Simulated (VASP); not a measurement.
# ZnCu: a series over U

Aim: follow the moments and the gap of ZnCu as U grows. The start is a cell from a database of measured crystal structures.

Program: VASP 6.6.1. Level of theory: PBEsol, spin-polarised from a ferromagnetic start; plane waves and PAW (Zn, Cu), in the first sound run; inputs show where later runs differ. Results are calculated unless marked as measured.

## 1. Starting point

It takes space group Pm-3m (No. 221, cubic). Conventional cell: a = 2.945 Å, b = 2.945 Å, c = 2.945 Å, α = 90.00°, β = 90.00°, γ = 90.00°. Zn has 8 Cu at 2.55 Å nearest. Nearest to Cu lie 8 Zn at 2.55 Å. Farther neighbours are not listed.

Coordinates:

```xyz
8
Lattice="5.8900 0.0000 0.0000 0.0000 2.9450 0.0000 0.0000 0.0000 5.8900" Properties=species:S:1:pos:R:3 pbc="T T T"
Zn    1.4725    1.4725    1.4725
Zn    1.4725    1.4725    4.4175
Zn    4.4175    1.4725    1.4725
Zn    4.4175    1.4725    4.4175
Cu    0.0000    0.0000    0.0000
Cu    0.0000    0.0000    2.9450
Cu    2.9450    0.0000    0.0000
Cu    2.9450    0.0000    2.9450
```

## 2. Series over U, start order fm, U 0

U penalises partly filled orbitals; repeating the run over U shows how far moments and gap depend on it.

The input, INCAR:

```
SYSTEM = ZnCu
PREC = Accurate
ENCUT = 360
EDIFF = 1E-06
NELM = 150
ISMEAR = 1
SIGMA = 0.05
LREAL = .FALSE.
ALGO = Normal
GGA = PS
NBANDS = 60
ISPIN = 2
MAGMOM = 0 0 0 0 0.6 0.6 0.6 0.6
LASPH = .TRUE.
LMAXMIX = 4
LORBIT = 11
LWAVE = .FALSE.
LCHARG = .FALSE.
AMIX = 0.2
BMIX = 1E-04
AMIX_MAG = 0.8
BMIX_MAG = 1E-04
NEDOS = 1200
```

The input, POSCAR:

```
ZnCu
1.0
    5.8900000000      0.0000000000      0.0000000000
    0.0000000000      2.9450000000      0.0000000000
    0.0000000000      0.0000000000      5.8900000000
Zn Cu
4 4
Direct
    0.2500000000      0.5000000000      0.2500000000
    0.2500000000      0.5000000000      0.7500000000
    0.7500000000      0.5000000000      0.2500000000
    0.7500000000      0.5000000000      0.7500000000
    0.0000000000      0.0000000000      0.0000000000
    0.0000000000      0.0000000000      0.5000000000
    0.5000000000      0.0000000000      0.0000000000
    0.5000000000      0.0000000000      0.5000000000
```

The input, KPOINTS:

```
Automatic mesh
0
Gamma
3 6 3
0 0 0
```

The projector-augmented-wave data sets are Zn and Cu (PBE family, release 64).

The run is started by

```console
mpirun -np 1 vasp_std
```

Log:

```text
[banner, memory and clock lines left out]
running    1 mpi-ranks, on    1 nodes
 distrk:  each k-point on    1 cores,    1 groups
 distr:  one band on    1 cores,    1 groups

 POSCAR found type information on POSCAR ZnCu
 POSCAR found :  2 types and       8 ions
|                                                                             |
|               ----> ADVICE to this user running VASP <----                  |
|                                                                             |
|     You enforced a specific xc type in the INCAR file but a different       |
|     [... a line on the potential file left out ...]
|     I HOPE YOU KNOW WHAT YOU ARE DOING!                                     |
|                                                                             |

 LDA part: xc-table for (Slater+PW92), standard interpolation
 POSCAR, INCAR and KPOINTS ok, starting setup
 FFT: planning ... GRIDC
 FFT: planning ... GRID_SOFT
 FFT: planning ... GRID
 WAVECAR not read
 entering main loop
       N       E                     dE             d eps       ncg     rms          rms(c)
DAV:   1     0.685728054493E+03    0.68573E+03   -0.31530E+04  2928   0.202E+03
DAV:   2     0.638438789742E+02   -0.62188E+03   -0.59358E+03  2880   0.429E+02
DAV:   3    -0.263419982328E+02   -0.90186E+02   -0.85571E+02  3024   0.186E+02
DAV:   4    -0.291899867538E+02   -0.28480E+01   -0.28285E+01  3284   0.426E+01
DAV:   5    -0.292329539965E+02   -0.42967E-01   -0.42950E-01  3284   0.503E+00    0.217E+01
DAV:   6    -0.244647049799E+02    0.47682E+01   -0.17159E+01  3744   0.664E+01    0.604E+00
DAV:   7    -0.241450140235E+02    0.31969E+00   -0.22959E+00  4108   0.301E+01    0.568E+00
DAV:   8    -0.240749328604E+02    0.70081E-01   -0.23765E-01  4696   0.609E+00    0.452E+00
DAV:   9    -0.240178719579E+02    0.57061E-01   -0.76351E-02  4220   0.274E+00    0.118E+00
DAV:  10    -0.240128418994E+02    0.50301E-02   -0.24664E-02  3272   0.172E+00    0.167E-01
DAV:  11    -0.240126051980E+02    0.23670E-03   -0.18746E-03  3764   0.672E-01    0.552E-02
DAV:  12    -0.240126191223E+02   -0.13924E-04   -0.18979E-04  3796   0.138E-01    0.527E-02
DAV:  13    -0.240126064777E+02    0.12645E-04   -0.19780E-05  4772   0.610E-02    0.335E-02
DAV:  14    -0.240126066738E+02   -0.19611E-06   -0.88863E-06  3036   0.371E-02
   1 F= -.24012607E+02 E0= -.24013094E+02  d E =0.146298E-02  mag=    -0.0017
```

It took 1.8 min on 1 MPI rank of AMD EPYC 7R43, shared host; peak memory 0.17 GiB.

The logs omit lines about the potential files and the build; timing stands in the text.

From OUTCAR (step 2):

```text
ion  position               nearest neighbor table
   1  0.250  0.500  0.250-   5 2.55   6 2.55   7 2.55   8 2.55   5 2.55   6 2.55   7 2.55   8 2.55
                             3 2.94   2 2.94   2 2.94   3 2.94
   2  0.250  0.500  0.750-   5 2.55   6 2.55   7 2.55   8 2.55   5 2.55   6 2.55   7 2.55   8 2.55
                             4 2.94   1 2.94   1 2.94   4 2.94
   3  0.750  0.500  0.250-   5 2.55   6 2.55   7 2.55   8 2.55   5 2.55   6 2.55   7 2.55   8 2.55
                             4 2.94   4 2.94   1 2.94   1 2.94
   4  0.750  0.500  0.750-   5 2.55   6 2.55   7 2.55   8 2.55   5 2.55   6 2.55   7 2.55   8 2.55
                             3 2.94   3 2.94   2 2.94   2 2.94
   5  0.000  0.000  0.000-   1 2.55   2 2.55   3 2.55   4 2.55   1 2.55   2 2.55   3 2.55   4 2.55

  LATTYP: Found a simple tetragonal cell.
 ALAT       =     5.8900000000
 C/A-ratio  =     0.5000000000

 Subroutine GETGRP returns: Found 16 space group operations
 (whereof 16 operations were pure point group operations)

The static configuration has the point symmetry D_4h.

 Found     12 irreducible k-points:

   k-points           NKPTS =     12   k-points in BZ     NKDIM =     12   number of bands    NBANDS=     60

   dimension x,y,z NGX =    36 NGY =   18 NGZ =   36
   dimension x,y,z NGXF=    72 NGYF=   36 NGZF=   72

   ENCUT  =  360.0 eV  26.46 Ry    5.14 a.u.   9.11  4.56  9.11*2*pi/ulx,y,z

   NELECT =      92.0000    total number of electrons

 k-points in reciprocal lattice and weights: Automatic mesh
   0.00000000  0.00000000  0.00000000       0.019
   0.33333333  0.00000000  0.00000000       0.074
   0.00000000  0.16666667  0.00000000       0.037
   0.33333333  0.16666667  0.00000000       0.148
   0.00000000  0.33333333  0.00000000       0.037
   0.33333333  0.33333333  0.00000000       0.148
   0.00000000  0.50000000  0.00000000       0.019
   0.33333333  0.50000000  0.00000000       0.074
   0.33333333  0.00000000  0.33333333       0.074
   0.33333333  0.16666667  0.33333333       0.148
   0.33333333  0.33333333  0.33333333       0.148
   0.33333333  0.50000000  0.33333333       0.074

 average (electrostatic) potential at core
       1 -34.0322       2 -34.0322       3 -34.0322       4 -34.0322       5 -66.0578
       6 -66.0578       7 -66.0578       8 -66.0578

 E-fermi :   5.3091

 spin component 1
 k-point     1 :       0.0000    0.0000    0.0000
  band No.  band energies     occupation
    ...
     43       2.8668      1.00000
     44       3.3506      1.00000
     45       3.3506      1.00000
     46       3.4473      1.00000
     47       3.4473      1.00000
     48       7.1113      0.00000
     49       7.4487      0.00000
     50      11.5518      0.00000
     51      11.5518      0.00000
     52      11.5518      0.00000
    ...

 k-point     2 :       0.3333    0.0000    0.0000
  band No.  band energies     occupation
    ...
     43       2.6128      1.00000
     44       2.8417      1.00000
     45       3.3772      1.00000
     46       3.4347      1.00000
     47       4.6035      1.00000
     48       8.3445      0.00000
     49       9.0253      0.00000
     50       9.5114      0.00000
     51      12.3006      0.00000
     52      12.3006      0.00000
    ...

 k-point     3 :       0.0000    0.1667    0.0000
  band No.  band energies     occupation
    ...
     43       2.8716      1.00000
     44       3.3772      1.00000
     45       3.3772      1.00000
     46       4.7039      1.00000
     47       4.7039      1.00000
     48       7.2713      0.00000
     49       7.6640      0.00000
     50       8.3445      0.00000
     51      12.3006      0.00000
     52      12.3006      0.00000
    ...

 k-point     4 :       0.3333    0.1667    0.0000
  band No.  band energies     occupation
    ...
     43       2.8590      1.00000
     44       3.4914      1.00000
     45       3.7916      1.00000
     46       3.9204      1.00000
     47       5.0213      1.00000
     48       8.6471      0.00000
     49       9.2912      0.00000
     50       9.3744      0.00000
     51       9.9107      0.00000
     52      10.7194      0.00000
    ...

 k-point     5 :       0.0000    0.3333    0.0000
  band No.  band energies     occupation
    ...
     42       2.8417      1.00000
     43       2.8813      1.00000
     44       3.4347      1.00000
     45       3.4347      1.00000
     46       4.6035      1.00000
     47       6.9213      0.00000
     48       6.9213      0.00000
     49       7.9127      0.00000
     50       8.4719      0.00000
     51       9.0253      0.00000
    ...

 k-point     6 :       0.3333    0.3333    0.0000
  band No.  band energies     occupation
    ...
     43       3.7916      1.00000
     44       3.9204      1.00000
     45       5.0213      1.00000
     46       5.2506      1.03497
     47       5.2690      0.99068
     48       5.3408      0.06549
     49       7.6466      0.00000
     50       9.3744      0.00000
     51       9.9107      0.00000
     52      10.4085      0.00000
    ...

  Total       -2.5296046     -2.5296133     -2.5296046      0.0000000      0.0000000      0.0000000
  in kB      -39.6686427    -39.6687783    -39.6686427      0.0000000      0.0000000      0.0000000
  external PRESSURE =     -39.6686879 kB  Pullay stress =       0.0000000 kB

  energy-cutoff  :      360.00
  volume of cell :      102.17
      direct lattice vectors                 reciprocal lattice vectors
     5.890000000  0.000000000  0.000000000     0.169779287  0.000000000  0.000000000
     0.000000000  2.945000000  0.000000000     0.000000000  0.339558574  0.000000000
     0.000000000  0.000000000  5.890000000     0.000000000  0.000000000  0.169779287

 POSITION                                       TOTAL-FORCE (eV/Angst)
 -----------------------------------------------------------------------------------
      1.47250      1.47250      1.47250        -0.000000     -0.000000     -0.000000
      1.47250      1.47250      4.41750        -0.000000     -0.000000     -0.000000
      4.41750      1.47250      1.47250         0.000000     -0.000000     -0.000000
      4.41750      1.47250      4.41750         0.000000     -0.000000     -0.000000
      0.00000      0.00000      0.00000         0.000000      0.000000      0.000000
      0.00000      0.00000      2.94500        -0.000000      0.000000      0.000000
      2.94500      0.00000      0.00000        -0.000000      0.000000      0.000000
      2.94500      0.00000      2.94500        -0.000000      0.000000      0.000000
 -----------------------------------------------------------------------------------
    total drift:                                0.000000     -0.000000      0.000000

  FREE ENERGIE OF THE ION-ELECTRON SYSTEM (eV)
  ---------------------------------------------------
  free  energy   TOTEN  =       -24.0126066738 eV

  energy  without entropy=      -24.0140696568  energy(sigma->0) =      -24.01309433

 total charge
# of ion       s       p       d       tot
------------------------------------------
    1        0.590   0.518   9.735  10.843
    2        0.590   0.518   9.735  10.843
    3        0.590   0.518   9.735  10.843
    4        0.590   0.518   9.735  10.843
    5        0.436   0.382   9.168   9.986
    6        0.436   0.382   9.168   9.986
    7        0.436   0.382   9.168   9.986
    8        0.436   0.382   9.168   9.986
--------------------------------------------------
tot          4.101   3.598  75.615  83.315

 magnetization (x)
# of ion       s       p       d       tot
------------------------------------------
    1        0.000   0.000   0.000   0.000
    2        0.000   0.000   0.000   0.000
    3        0.000   0.000   0.000   0.000
    4        0.000   0.000   0.000   0.000
    5       -0.000   0.000   0.000   0.000
    6       -0.000   0.000   0.000   0.000
    7       -0.000   0.000   0.000   0.000
    8       -0.000   0.000   0.000   0.000
--------------------------------------------------
tot          0.000   0.001   0.001   0.002

[... 6 further parts left out ...]
```

The k-mesh is coarse for a metal. The PAW data sets were made with PBE, which is usual practice but a small mismatch for other functionals.

Numbers from this step:

```
electronic cycles                                 : 14
electrons                                         : 92
free energy (TOTEN)                               : -24.01 eV
energy at zero smearing                           : -24.01 eV
Fermi energy                                      : 5.309 eV
moment of the cell, from the last line of the log : 0 μB
labelled metallic, from the levels on this mesh   : yes
```

The spin moment in the PAW sphere vanishes on all atoms.

Energy at zero smearing: -24.01309 eV.

## 3. Series over U, start order AFM, U 0

This step: PBEsol, spin-polarised from an antiferromagnetic start; plane waves and PAW (Zn, Cu) (VASP 6.6.1).

Edit INCAR of step 2 so:

```diff
@@ -12,3 +12,3 @@
 ISPIN = 2
-MAGMOM = 0 0 0 0 0.6 0.6 0.6 0.6
+MAGMOM = 0 0 0 0 0.6 -0.6 0.6 -0.6
 LASPH = .TRUE.
```

POSCAR is that of step 2.

KPOINTS is that of step 2.

The run is started by

```console
mpirun -np 1 vasp_std
```

Log:

```text
[banner, memory and clock lines left out]
running    1 mpi-ranks, on    1 nodes
 distrk:  each k-point on    1 cores,    1 groups
 distr:  one band on    1 cores,    1 groups

 POSCAR found type information on POSCAR ZnCu
 POSCAR found :  2 types and       8 ions
 [... a notice as in an earlier step ...]

 LDA part: xc-table for (Slater+PW92), standard interpolation
 POSCAR, INCAR and KPOINTS ok, starting setup
 FFT: planning ... GRIDC
 FFT: planning ... GRID_SOFT
 FFT: planning ... GRID
 WAVECAR not read
 entering main loop
       N       E                     dE             d eps       ncg     rms          rms(c)
DAV:   1     0.681216924767E+03    0.68122E+03   -0.31945E+04  3896   0.203E+03
DAV:   2     0.627438237456E+02   -0.61847E+03   -0.59192E+03  3840   0.428E+02
DAV:   3    -0.264596189907E+02   -0.89203E+02   -0.84942E+02  4040   0.185E+02
DAV:   4    -0.291903009087E+02   -0.27307E+01   -0.27148E+01  4424   0.419E+01
DAV:   5    -0.292316214116E+02   -0.41321E-01   -0.41296E-01  4344   0.492E+00    0.219E+01
DAV:   6    -0.244595432186E+02    0.47721E+01   -0.16927E+01  5024   0.670E+01    0.602E+00
DAV:   7    -0.241427174713E+02    0.31683E+00   -0.23407E+00  5552   0.305E+01    0.569E+00
DAV:   8    -0.240741372021E+02    0.68580E-01   -0.25983E-01  6192   0.639E+00    0.453E+00
DAV:   9    -0.240194748723E+02    0.54662E-01   -0.95862E-02  5260   0.325E+00    0.117E+00
DAV:  10    -0.240131002365E+02    0.63746E-02   -0.20108E-02  4684   0.163E+00    0.225E-01
DAV:  11    -0.240126641748E+02    0.43606E-03   -0.28078E-03  5292   0.818E-01    0.601E-02
DAV:  12    -0.240126137371E+02    0.50438E-04   -0.45898E-04  5544   0.382E-01    0.584E-02
DAV:  13    -0.240126190217E+02   -0.52846E-05   -0.35449E-05  6092   0.911E-02    0.455E-02
DAV:  14    -0.240126060962E+02    0.12925E-04   -0.44732E-05  4184   0.103E-01    0.755E-03
DAV:  15    -0.240126059190E+02    0.17717E-06   -0.38306E-06  3672   0.231E-02
   1 F= -.24012606E+02 E0= -.24013098E+02  d E =0.147486E-02  mag=     0.0000
```

It took 2.4 min on 1 MPI rank; peak memory 0.19 GiB.

OUTCAR, selected parts (step 3):

```text
The static configuration has the point symmetry D_4h.

 Found     16 irreducible k-points:

   k-points           NKPTS =     16   k-points in BZ     NKDIM =     16   number of bands    NBANDS=     60

   NELECT =      92.0000    total number of electrons

 E-fermi :   5.3089

 spin component 1
 k-point     1 :       0.0000    0.0000    0.0000
  band No.  band energies     occupation
    ...
     43       2.8669      1.00000
     44       3.3507      1.00000
     45       3.3507      1.00000
     46       3.4479      1.00000
     47       3.4479      1.00000
     48       7.1115      0.00000
     49       7.4488      0.00000
     50      11.5523      0.00000
     51      11.5523      0.00000
     52      11.5523      0.00000
    ...

 k-point     2 :       0.3333    0.0000    0.0000
  band No.  band energies     occupation
    ...
     43       2.6129      1.00000
     44       2.8420      1.00000
     45       3.3773      1.00000
     46       3.4350      1.00000
     47       4.6038      1.00000
     48       8.3449      0.00000
     49       9.0256      0.00000
     50       9.5117      0.00000
     51      12.3011      0.00000
     52      12.3011      0.00000
    ...

 k-point     3 :       0.0000    0.0000   -0.3333
  band No.  band energies     occupation
    ...
     43       2.6129      1.00000
     44       2.8420      1.00000
     45       3.3773      1.00000
     46       3.4350      1.00000
     47       4.6038      1.00000
     48       8.3449      0.00000
     49       9.0256      0.00000
     50       9.5117      0.00000
     51      12.3011      0.00000
     52      12.3011      0.00000
    ...

 k-point     4 :       0.0000    0.1667    0.0000
  band No.  band energies     occupation
    ...
     43       2.8717      1.00000
     44       3.3773      1.00000
     45       3.3773      1.00000
     46       4.7043      1.00000
     47       4.7043      1.00000
     48       7.2715      0.00000
     49       7.6642      0.00000
     50       8.3449      0.00000
     51      12.3011      0.00000
     52      12.3011      0.00000
    ...

  Total       -2.2118986     -2.2118882     -2.2116224      0.0000000      0.0000000      0.0000000
  in kB      -34.6864539    -34.6862909    -34.6821228      0.0000000      0.0000000      0.0000000
  external PRESSURE =     -34.6849559 kB  Pullay stress =       0.0000000 kB

 POSITION                                       TOTAL-FORCE (eV/Angst)
 -----------------------------------------------------------------------------------
      1.47250      1.47250      1.47250        -0.000000      0.000000      0.000000
      1.47250      1.47250      4.41750        -0.000000     -0.000000      0.000000
      4.41750      1.47250      1.47250         0.000000     -0.000000     -0.000000
      4.41750      1.47250      4.41750         0.000000      0.000000      0.000000
      0.00000      0.00000      0.00000        -0.000000     -0.000000     -0.000000
      0.00000      0.00000      2.94500        -0.000000      0.000000     -0.000000
      2.94500      0.00000      0.00000        -0.000000     -0.000000     -0.000000
      2.94500      0.00000      2.94500        -0.000000      0.000000      0.000000
 -----------------------------------------------------------------------------------
    total drift:                                0.000000     -0.000000      0.000000

  FREE ENERGIE OF THE ION-ELECTRON SYSTEM (eV)
  ---------------------------------------------------
  free  energy   TOTEN  =       -24.0126059190 eV

  energy  without entropy=      -24.0140807812  energy(sigma->0) =      -24.01309754

 magnetization (x)
# of ion       s       p       d       tot
------------------------------------------
    1        0.000   0.000   0.000   0.000
    2        0.000   0.000   0.000   0.000
    3        0.000   0.000   0.000   0.000
    4        0.000   0.000   0.000   0.000
    5        0.000   0.000  -0.000  -0.000
    6       -0.000  -0.000   0.000   0.000
    7        0.000   0.000  -0.000  -0.000
    8       -0.000  -0.000   0.000   0.000
--------------------------------------------------
tot          0.000   0.000   0.000   0.000

[... 7 parts as in an earlier step ...]

[... 5 further parts left out ...]
```

This step gave:

```
electronic cycles : 15
```

Energy at zero smearing: -24.01310 eV.

The run ends at a pressure of -3.47 GPa.

(Part 1 of 3 ends here.)

[Lines on the potential files, build, host, timing and source positions are cut from VASP's logs without a mark.]

[Logs are printed without paths, hosts, clocks, repeated set-up lines and the standing remarks that a program may print on its own settings, such as how far it seeks lower states.]

[Hosts, paths, dates, database ids (printed as entryN), source tags and the programs' standing remarks are cut or masked in the printed files.]

[In band tables of VASP the shares of atoms and orbitals are scaled to a sum of 1 inside the atoms' spheres.]

[Runs that stopped without an error message from VASP are left out.]
